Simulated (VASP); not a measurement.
Computed with PBE GGA with D3 dispersion (Becke-Johnson damping), VASP's PBE PAW potentials (set 64) (plane waves; VASP).

VASP input:

File POSCAR:
```
PtSe2, 3 layers
1
    3.7486633031    -0.0000000000     0.0000000000
   -1.8743316516     3.2464376790    -0.0000000000
    0.0000000000    -0.0000000000    28.4652338915
Se Pt
6 3
Direct
  0.6666670000   0.3333330000   0.2819138778
  0.3333330000   0.6666670000   0.3730669933
  0.6666670000   0.3333330000   0.4546474534
  0.3333330000   0.6666670000   0.5453525466
  0.6666670000   0.3333330000   0.6269330067
  0.3333330000   0.6666670000   0.7180861222
  0.0000000000   0.0000000000   0.3280084570
  0.0000000000   0.0000000000   0.5000000000
  0.0000000000   0.0000000000   0.6719915430
```

### KPOINTS
```
Automatic mesh
0
Gamma
 12 12 1
0 0 0
```

INCAR:
```
SYSTEM=PtSe2, 3 layers
PREC=Normal; ENCUT=400; LREAL=.FALSE.
LASPH=.TRUE.; SYMPREC=1E-4
EDIFF=1E-6; NELM=100; NELMIN=4
ALGO=Normal; LMAXMIX=6
ISMEAR=0; SIGMA=0.05
GGA=PE; IVDW=12
LWAVE=.TRUE.; LCHARG=.FALSE.; LORBIT=11
LVHAR=.TRUE.
```

POTCAR, in this order: Se Pt (PBE.64 set). Program: vasp_std. Read from the step before: WAVECAR.

The run wrote:

**OSZICAR**
```
       N       E                     dE             d eps       ncg     rms          rms(c)
DAV:   1    -0.426787888062E+02   -0.42679E+02   -0.54706E-03  1489   0.897E-01    0.443E-02
DAV:   2    -0.426787428923E+02    0.45914E-04   -0.13595E-03  1871   0.280E-01    0.441E-02
DAV:   3    -0.426786644884E+02    0.78404E-04   -0.22274E-04  1900   0.124E-01    0.663E-03
DAV:   4    -0.426786659653E+02   -0.14769E-05   -0.24612E-05  1680   0.321E-02    0.508E-03
DAV:   5    -0.426786659998E+02   -0.34522E-07   -0.55084E-07   741   0.451E-03
   1 F= -.46446152E+02 E0= -.46444721E+02  d E =-.286220E-02
```

**OUTCAR**
```
------------------------ aborting loop because EDIFF is reached ----------------------------------------
 Edisp (eV)   -3.76749
  FORCE on cell =-STRESS in cart. coord.  units (eV):
  Direction    XX          YY          ZZ          XY          YZ          ZX
  --------------------------------------------------------------------------------------
  Total      -0.12028    -0.12028    -0.05251     0.00000    -0.00000    -0.00000
  in kB      -0.55629    -0.55629    -0.24285     0.00000    -0.00000    -0.00000
  external pressure =       -0.45 kB  Pullay stress =        0.00 kB
  volume of cell :      346.42
      direct lattice vectors                 reciprocal lattice vectors
     3.748663303  0.000000000  0.000000000     0.266761755  0.154014969  0.000000000
    -1.874331652  3.246437679  0.000000000     0.000000000  0.308029939  0.000000000
     0.000000000  0.000000000 28.465233891     0.000000000  0.000000000  0.035130574
 POSITION                                       TOTAL-FORCE (eV/Angst)
 -----------------------------------------------------------------------------------
      1.87433      1.08214      8.02474         0.000000      0.000000     -0.018479
     -0.00000      2.16429     10.61944         0.000000     -0.000000     -0.008610
      1.87433      1.08214     12.94165        -0.000000     -0.000000     -0.019736
     -0.00000      2.16429     15.52359         0.000000      0.000000      0.019736
      1.87433      1.08214     17.84579        -0.000000      0.000000      0.008610
     -0.00000      2.16429     20.44049        -0.000000      0.000000      0.018479
      0.00000      0.00000      9.33684         0.000000     -0.000000      0.028059
      0.00000      0.00000     14.23262         0.000000      0.000000      0.000000
      0.00000      0.00000     19.12840         0.000000      0.000000     -0.028059
 -----------------------------------------------------------------------------------
    total drift:                                0.000000      0.000000      0.000000
  FREE ENERGIE OF THE ION-ELECTRON SYSTEM (eV)
  ---------------------------------------------------
  free  energy   TOTEN  =       -46.4461524859 eV

  energy  without entropy=      -46.4432902839  energy(sigma->0) =      -46.44472138

 total charge

# of ion       s       p       d       tot
------------------------------------------
    1        1.478   2.241   0.055   3.774
    2        1.486   2.226   0.070   3.782
    3        1.487   2.225   0.069   3.782
    4        1.487   2.225   0.069   3.782
    5        1.486   2.226   0.070   3.782
    6        1.478   2.241   0.055   3.774
    7        0.673   0.684   8.005   9.363
    8        0.677   0.685   8.022   9.384
    9        0.673   0.684   8.005   9.363
--------------------------------------------------
tot         10.927  15.438  24.420  50.786
```
(Selected blocks of OUTCAR.)

The cell is a sheet with vacuum, built from PtSe2 (1T layered).
